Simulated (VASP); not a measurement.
Level of theory: LDA (Ceperley-Alder, Perdew-Zunger), VASP's LDA PAW potentials (set 64) (plane waves; VASP).

The input files of a VASP run:

KPOINTS:
```
Automatic mesh
0
Gamma
13 13 11
0 0 0
```

**INCAR**
```
SYSTEM=WN
PREC=Accurate; ENCUT=520; LREAL=.False.
LASPH=.True.
EDIFF=1E-6; NELM=100; ALGO=Normal
LMAXMIX=6
ISMEAR=1; SIGMA=0.1
IBRION=2; NSW=60; ISIF=3
EDIFFG=-0.01
LWAVE=.False.; LCHARG=.False.
```

**POSCAR**
```
WN
1
    2.8342383375     0.0000000000    -0.0000000000
   -1.4171191688     2.4545223605    -0.0000000000
    0.0000000000    -0.0000000000     2.8640944170
W N
1 1
Direct
  0.0000000000   1.0000000000   0.5000000000
  0.6666670000   0.3333330000   0.0000000000
```

POTCAR, in this order: W_sv N (LDA.64 set). Program: vasp_std.

The resulting files:

OSZICAR:
```
       N       E                     dE             d eps       ncg     rms          rms(c)
DAV:   1     0.146852501917E+03    0.14685E+03   -0.11699E+04  3276   0.163E+03
DAV:   2    -0.211121980931E+02   -0.16796E+03   -0.16485E+03  3791   0.431E+02
DAV:   3    -0.262535248585E+02   -0.51413E+01   -0.50683E+01  3949   0.742E+01
DAV:   4    -0.263067519963E+02   -0.53227E-01   -0.52933E-01  3654   0.735E+00
DAV:   5    -0.263072796438E+02   -0.52765E-03   -0.52759E-03  3776   0.672E-01    0.310E+01
DAV:   6    -0.241124477563E+02    0.21948E+01   -0.10718E+01  3711   0.319E+01    0.113E+01
DAV:   7    -0.239210783687E+02    0.19137E+00   -0.81398E-01  3549   0.797E+00    0.822E+00
DAV:   8    -0.238793718113E+02    0.41707E-01   -0.11726E-01  3637   0.378E+00    0.716E-01
DAV:   9    -0.238781477434E+02    0.12241E-02   -0.51313E-03  3431   0.814E-01    0.211E-01
DAV:  10    -0.238779370400E+02    0.21070E-03   -0.71247E-04  3871   0.344E-01    0.272E-02
DAV:  11    -0.238779352546E+02    0.17853E-05   -0.41192E-05  3557   0.813E-02    0.228E-02
DAV:  12    -0.238779351015E+02    0.15310E-06   -0.35254E-06  3376   0.222E-02
   1 F= -.23877935E+02 E0= -.23877574E+02  d E =-.238779E+02
```

### OUTCAR
```
------------------------ aborting loop because EDIFF is reached ----------------------------------------
  FORCE on cell =-STRESS in cart. coord.  units (eV):
  Direction    XX          YY          ZZ          XY          YZ          ZX
  --------------------------------------------------------------------------------------
  Total        0.0101059      0.0101059     -0.0045542     -0.0000000     -0.0000000     -0.0000000
  in kB        0.8126375      0.8126375     -0.3662086     -0.0000000     -0.0000000     -0.0000000
  external PRESSURE =       0.4196888 kB  Pullay stress =       0.0000000 kB
  volume of cell :       19.92
      direct lattice vectors                 reciprocal lattice vectors
     2.834238337  0.000000000  0.000000000     0.352828478  0.203705620  0.000000000
    -1.417119169  2.454522360  0.000000000     0.000000000  0.407411241  0.000000000
     0.000000000  0.000000000  2.864094417     0.000000000  0.000000000  0.349150501
  FREE ENERGIE OF THE ION-ELECTRON SYSTEM (eV)
  ---------------------------------------------------
  free  energy   TOTEN  =       -23.8779351015 eV

  energy  without entropy=      -23.8768521971  energy(sigma->0) =      -23.87757413

 reached required accuracy - stopping structural energy minimisation
```
(Selected blocks of OUTCAR.)

The structure comes from a computed database's WN entry (P-6m2); how it stands against other phases isn't given here. It was relaxed first. The start is the result of an earlier pass. The electron count is odd and the run is not spin-polarised, which forces a metal.
